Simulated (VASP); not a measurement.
# BaSr3 (Fm-3m) in VASP: notebook, part 2 of 3

VASP 6.6.1. Earlier steps stand in the parts before.

### Step 4. Single point, PBEsol

This run uses another cell than the first one, of 53.34 Å³/atom.

Contents of INCAR:

```
SYSTEM = BaSr3
  PREC = Accurate
  ENCUT = 520
  EDIFF = 1E-6
  ISMEAR = -1
  SIGMA = 0.1
  LREAL = .FALSE.
  LASPH = .TRUE.
  NELM = 80
  ALGO = Normal
  ISIF = 2
  LWAVE = .FALSE.
  LCHARG = .TRUE.
  GGA = PS
  LELF = .TRUE.
  LVHAR = .TRUE.
  NBANDS = 28
```

Contents of KPOINTS:

```
regular mesh
0
G
  5 5 5
  0 0 0
```

Contents of POSCAR:

```
BaSr3
1.0
    0.0000000000      4.7427223999      4.7427223999
    4.7427223999      0.0000000000      4.7427223999
    4.7427223999      4.7427223999      0.0000000000
Ba Sr
1 3
Direct
    0.0000000000      0.0000000000      0.0000000000
    0.5000000000      0.5000000000      0.5000000000
    0.2500000000      0.2500000000      0.2500000000
    0.7500000000      0.7500000000      0.7500000000
```

Potentials or basis: VASP PAW PBE potentials, release 64 (Ba_sv, Sr_sv).

On the command line:

```console
> cat potpaw_PBE.64/Ba_sv/POTCAR potpaw_PBE.64/Sr_sv/POTCAR > POTCAR
> mpirun -np 1 vasp_std > vasp.out
```

OUTCAR:

```text
SYSTEM = BaSr3
   PREC = Accurate
   ENCUT = 520
   EDIFF = 1E-6
   ISMEAR = -1
   LREAL = .FALSE.
   LASPH = .TRUE.
   NELM = 80
   ISIF = 2
   GGA = PS

 ion  position               nearest neighbor table
   1  0.000  0.000  0.000-   4 4.11   4 4.11   4 4.11   3 4.11   4 4.11   3 4.11   3 4.11   3 4.11
                             2 4.74   2 4.74   2 4.74   2 4.74   2 4.74   2 4.74
   2  0.500  0.500  0.500-   3 4.11   3 4.11   3 4.11   3 4.11   4 4.11   4 4.11   4 4.11   4 4.11
                             1 4.74   1 4.74   1 4.74   1 4.74   1 4.74   1 4.74
   3  0.250  0.250  0.250-   1 4.11   1 4.11   1 4.11   1 4.11   2 4.11   2 4.11   2 4.11   2 4.11
                             4 4.74   4 4.74   4 4.74   4 4.74   4 4.74   4 4.74
   4  0.750  0.750  0.750-   2 4.11   2 4.11   2 4.11   1 4.11   2 4.11   1 4.11   1 4.11   1 4.11
                             3 4.74   3 4.74   3 4.74   3 4.74   3 4.74   3 4.74

  LATTYP: Found a face centered cubic cell.
 ALAT       =     9.4854447998

  Lattice vectors:

 A1 = (   0.0000000000,   4.7427223999,   4.7427223999)
 A2 = (   4.7427223999,   0.0000000000,   4.7427223999)
 A3 = (   4.7427223999,   4.7427223999,   0.0000000000)

Analysis of symmetry for initial positions (statically):
=====================================================================
 Subroutine PRICEL returns:
 Original cell was already a primitive cell.

 Routine SETGRP: Setting up the symmetry group for a
 face centered cubic supercell.

 Subroutine GETGRP returns: Found 48 space group operations
 (whereof 48 operations were pure point group operations)
 out of a pool of 48 trial point group operations.

The static configuration has the point symmetry O_h .

Analysis of symmetry for dynamics (positions and initial velocities):
=====================================================================
 Subroutine PRICEL returns:
 Original cell was already a primitive cell.

 Routine SETGRP: Setting up the symmetry group for a
 face centered cubic supercell.

[... 112 lines left out ...]
     AMIX     =   0.40;   BMIX     =  1.00
     AMIX_MAG =   1.60;   BMIX_MAG =  1.00
  volume/ion in A,a.u.               =      53.34       359.96
  Fermi-wavevector in a.u.,A,eV,Ry     =   0.936966  1.770609 11.944624  0.877905
  Thomas-Fermi vector in A             =   2.064029
   LORBIT       =      0    0 simple, 1 ext, 2 COOP (PROOUT), +10 PAW based schemes
   GGA     = PS    functional components
   LHFCALC =     F    Hartree Fock is set to
   AEXX    =    0.0000 exact exchange contribution
   IVDW    =     0    specifies the selected vdW correction
   LEPSILON=     F    determine dielectric tensor
   LRPA    =     F    only Hartree local field effects (RPA)
 non-spin polarized calculation
  energy-cutoff  :      520.00
  volume of cell :      213.36
 maximum number of plane-waves:      5777
 NGX is ok and might be reduce to    50
   NGX = 25   NGY = 25   NGZ = 25

 number of electron      39.9999999 magnetization

 Free energy of the ion-electron system (eV)
  ---------------------------------------------------
  ext. energy  EPLUGINS =         0.00000000
  ---------------------------------------------------
  free energy    TOTEN  =        -7.74424226 eV

  energy without entropy =       -7.56967163  energy(sigma->0) =       -7.65695694

 E-fermi :   1.7056     XC(G=0):  -7.6626

 val. band max:        1.6896851221   @ k =  -0.2000   0.2000   0.0000
 cond. band min:       1.8212067499   @ k =  -0.4000   0.2000   0.0000
 fundamental gap:      0.1315216278
 Fermi energy:         1.7056433204

 k-point     1 :       0.0000    0.0000    0.0000
  band No.  band energies     occupation
      1     -34.6814      2.00000
      2     -34.6735      2.00000
      3     -34.6498      2.00000
      4     -26.9330      2.00000
      5     -16.7242      2.00000
      6     -16.7242      2.00000
[... 299 lines left out ...]
     27       3.3254      0.00000
     28       3.5520      0.00000

------------------------ aborting loop because EDIFF is reached ----------------------------------------

  FORCE on cell =-STRESS in cart. coord.  units (eV):
  Direction    XX          YY          ZZ          XY          YZ          ZX
  --------------------------------------------------------------------------------------
  -------------------------------------------------------------------------------------
  Total       -0.0278197     -0.0278197     -0.0278197     -0.0000000     -0.0000000     -0.0000000
  in kB       -0.2089053     -0.2089053     -0.2089053     -0.0000000     -0.0000000     -0.0000000
  external PRESSURE =      -0.2089053 kB  Pullay stress =       0.0000000 kB

 VOLUME and BASIS-vectors are now :
 -----------------------------------------------------------------------------
  energy-cutoff  :      520.00
  volume of cell :      213.36
      direct lattice vectors                 reciprocal lattice vectors
     0.000000000  4.742722400  4.742722400    -0.105424682  0.105424682  0.105424682
     4.742722400  0.000000000  4.742722400     0.105424682 -0.105424682  0.105424682
     4.742722400  4.742722400  0.000000000     0.105424682  0.105424682 -0.105424682

 POSITION                                       TOTAL-FORCE (eV/Angst)
 -----------------------------------------------------------------------------------
      0.00000      0.00000      0.00000         0.000000      0.000000      0.000000
      4.74272      4.74272      4.74272         0.000000      0.000000      0.000000
      2.37136      2.37136      2.37136        -0.000000     -0.000000      0.000000
      7.11408      7.11408      7.11408         0.000000      0.000000     -0.000000
 -----------------------------------------------------------------------------------
    total drift:                               -0.000000     -0.000000     -0.000000

  FREE ENERGIE OF THE ION-ELECTRON SYSTEM (eV)
  ---------------------------------------------------
  free  energy   TOTEN  =        -7.7442422575 eV

  energy  without entropy=       -7.5696716279  energy(sigma->0) =       -7.65695694
```

stdout:

```text
POSCAR found type information on POSCAR BaSr
 POSCAR found :  2 types and       4 ions
 scaLAPACK will be used
 -----------------------------------------------------------------------------
|                                                                             |
|                                                                             |
|     You enforced a specific xc type in the INCAR file but a different       |
|     I HOPE YOU KNOW WHAT YOU ARE DOING!                                     |
|                                                                             |
 -----------------------------------------------------------------------------

 LDA part: xc-table for (Slater+PW92), standard interpolation
 POSCAR, INCAR and KPOINTS ok, starting setup
 FFT: planning ... GRIDC
 FFT: planning ... GRID_SOFT
 FFT: planning ... GRID
 WAVECAR not read
 entering main loop
```

Wall time 77 s (1 thread of Intel Xeon Platinum 8259CL at 2.50GHz (Skylake/Cascade Lake), shared host); peak memory 0.36 GiB.

Results:

```
Free energy            : -7.7442 eV
Pressure               : 0.0 GPa
Band gap on the k mesh : zero (bands 20 and 21 overlap by 0.20 eV)
```

Levels at points of the mesh, in eV from the Fermi level:
```csv
k point,band 16,band 17,band 18,band 19,band 20,band 21,band 22,band 23,band 24,band 25
"(0.00, 0.00, 0.00)",-13.84,-3.49,-0.32,-0.32,0.18,0.18,0.18,0.69,0.69,0.69
```

Caveat: the PAW data sets were made with another functional, which shifts forces and pressure a little; spin-orbit coupling is left out, which moves the levels of the heavy elements.

### Step 5. Single point, PBEsol

This run uses another cell than the first one, of 52.81 Å³/atom.

Contents of INCAR:

```
  PREC = Accurate
  ENCUT = 500
  EDIFF = 1E-6
  ISMEAR = -1
  SIGMA = 0.1
  LREAL = False
  LASPH = True
  NELM = 120
  ALGO = Normal
  ISIF = 2
  LWAVE = False
  LCHARG = False
  GGA = PS
  NBANDS = 28
  GGA_COMPAT = False
```

Contents of KPOINTS:

```
Automatic mesh
0
Gamma
  4 4 4
```

Contents of POSCAR:

```
BaSr3
1.0
    0.0000000000      4.7270179061      4.7270179061
    4.7270179061      0.0000000000      4.7270179061
    4.7270179061      4.7270179061      0.0000000000
Ba Sr
1 3
Direct
    0.0000000000      0.0000000000      0.0000000000
    0.5000000000      0.5000000000      0.5000000000
    0.2500000000      0.2500000000      0.2500000000
    0.7500000000      0.7500000000      0.7500000000
```

Potentials or basis: VASP PAW PBE potentials, release 64 (Ba_sv, Sr_sv).

On the command line:

```console
> cat potpaw_PBE.64/Ba_sv/POTCAR potpaw_PBE.64/Sr_sv/POTCAR > POTCAR
> mpirun -np 1 vasp_std > vasp.out
```

OUTCAR:

```text
PREC = Accurate
   ENCUT = 500
   EDIFF = 1E-6
   ISMEAR = -1
   LREAL = False
   LASPH = True
   NELM = 120
   ISIF = 2
   GGA = PS

 ion  position               nearest neighbor table
   1  0.000  0.000  0.000-   4 4.09   4 4.09   4 4.09   3 4.09   4 4.09   3 4.09   3 4.09   3 4.09
                             2 4.73   2 4.73   2 4.73   2 4.73   2 4.73   2 4.73
   2  0.500  0.500  0.500-   3 4.09   3 4.09   3 4.09   3 4.09   4 4.09   4 4.09   4 4.09   4 4.09
                             1 4.73   1 4.73   1 4.73   1 4.73   1 4.73   1 4.73
   3  0.250  0.250  0.250-   1 4.09   1 4.09   1 4.09   1 4.09   2 4.09   2 4.09   2 4.09   2 4.09
                             4 4.73   4 4.73   4 4.73   4 4.73   4 4.73   4 4.73
   4  0.750  0.750  0.750-   2 4.09   2 4.09   2 4.09   1 4.09   2 4.09   1 4.09   1 4.09   1 4.09
                             3 4.73   3 4.73   3 4.73   3 4.73   3 4.73   3 4.73

  LATTYP: Found a face centered cubic cell.
 ALAT       =     9.4540358122

  Lattice vectors:

 A1 = (   0.0000000000,   4.7270179061,   4.7270179061)
 A2 = (   4.7270179061,   0.0000000000,   4.7270179061)
 A3 = (   4.7270179061,   4.7270179061,   0.0000000000)

Analysis of symmetry for initial positions (statically):
=====================================================================
 Subroutine PRICEL returns:
 Original cell was already a primitive cell.

 Routine SETGRP: Setting up the symmetry group for a
 face centered cubic supercell.

 Subroutine GETGRP returns: Found 48 space group operations
 (whereof 48 operations were pure point group operations)
 out of a pool of 48 trial point group operations.

The static configuration has the point symmetry O_h .

Analysis of symmetry for dynamics (positions and initial velocities):
=====================================================================
 Subroutine PRICEL returns:
 Original cell was already a primitive cell.

 Routine SETGRP: Setting up the symmetry group for a
 face centered cubic supercell.

 Subroutine GETGRP returns: Found 48 space group operations
 (whereof 48 operations were pure point group operations)
 out of a pool of 48 trial point group operations.

[... 108 lines left out ...]
  volume/ion in A,a.u.               =      52.81       356.39
  Fermi-wavevector in a.u.,A,eV,Ry     =   0.940079  1.776491 12.024123  0.883748
  Thomas-Fermi vector in A             =   2.067455
   LORBIT       =      0    0 simple, 1 ext, 2 COOP (PROOUT), +10 PAW based schemes
   GGA     = PS    functional components
   LHFCALC =     F    Hartree Fock is set to
   AEXX    =    0.0000 exact exchange contribution
   IVDW    =     0    specifies the selected vdW correction
   LEPSILON=     F    determine dielectric tensor
   LRPA    =     F    only Hartree local field effects (RPA)
 non-spin polarized calculation
  energy-cutoff  :      500.00
  volume of cell :      211.25
 maximum number of plane-waves:      5410
 NGX is ok and might be reduce to    50
   NGX = 25   NGY = 25   NGZ = 25

 number of electron      39.9999999 magnetization

 Free energy of the ion-electron system (eV)
  ---------------------------------------------------
  ext. energy  EPLUGINS =         0.00000000
  ---------------------------------------------------
  free energy    TOTEN  =        -7.74965010 eV

  energy without entropy =       -7.57578449  energy(sigma->0) =       -7.66271730

 E-fermi :   1.7512     XC(G=0):  -7.6945

 val. band max:        1.7404564080   @ k =   0.5000   0.0000   0.0000
 cond. band min:       1.7572479594   @ k =  -0.2500   0.2500   0.0000
 fundamental gap:      0.0167915513
 Fermi energy:         1.7512264881

 k-point     1 :       0.0000    0.0000    0.0000
  band No.  band energies     occupation
      1     -34.6267      2.00000
      2     -34.6173      2.00000
      3     -34.5976      2.00000
      4     -26.8765      2.00000
      5     -16.6742      2.00000
      6     -16.6742      2.00000
[... 237 lines left out ...]
     27       3.2751      0.00000
     28       3.3518      0.00000

------------------------ aborting loop because EDIFF is reached ----------------------------------------

  FORCE on cell =-STRESS in cart. coord.  units (eV):
  Direction    XX          YY          ZZ          XY          YZ          ZX
  --------------------------------------------------------------------------------------
  -------------------------------------------------------------------------------------
  Total        0.0533263      0.0533263      0.0533263      0.0000000     -0.0000000      0.0000000
  in kB        0.4044461      0.4044461      0.4044461      0.0000000     -0.0000000      0.0000000
  external PRESSURE =       0.4044461 kB  Pullay stress =       0.0000000 kB

 VOLUME and BASIS-vectors are now :
 -----------------------------------------------------------------------------
  energy-cutoff  :      500.00
  volume of cell :      211.25
      direct lattice vectors                 reciprocal lattice vectors
     0.000000000  4.727017906  4.727017906    -0.105774933  0.105774933  0.105774933
     4.727017906  0.000000000  4.727017906     0.105774933 -0.105774933  0.105774933
     4.727017906  4.727017906  0.000000000     0.105774933  0.105774933 -0.105774933

 POSITION                                       TOTAL-FORCE (eV/Angst)
 -----------------------------------------------------------------------------------
      0.00000      0.00000      0.00000         0.000000      0.000000      0.000000
      4.72702      4.72702      4.72702         0.000000      0.000000      0.000000
      2.36351      2.36351      2.36351        -0.000000     -0.000000     -0.000000
      7.09053      7.09053      7.09053         0.000000      0.000000      0.000000
 -----------------------------------------------------------------------------------
    total drift:                               -0.000000     -0.000000     -0.000000

  FREE ENERGIE OF THE ION-ELECTRON SYSTEM (eV)
  ---------------------------------------------------
  free  energy   TOTEN  =        -7.7496500998 eV

  energy  without entropy=       -7.5757844918  energy(sigma->0) =       -7.66271730
```

Run time: 57 s. Hardware: 1 thread of Intel Xeon Platinum 8488C (Sapphire Rapids), shared host; peak memory 0.35 GiB.

What came out:

- Free energy: -7.7497 eV
- Pressure: 0.0 GPa
- Band gap on the k mesh: zero (bands 20 and 21 overlap by 0.17 eV)

Caveat: the PAW data sets were made with another functional, which shifts forces and pressure a little; spin-orbit coupling is left out, which moves the levels of the heavy elements.

(Part 2 of 3 ends here.)

The gap in the log of VASP goes by the Fermi energy; the results here count the filled bands.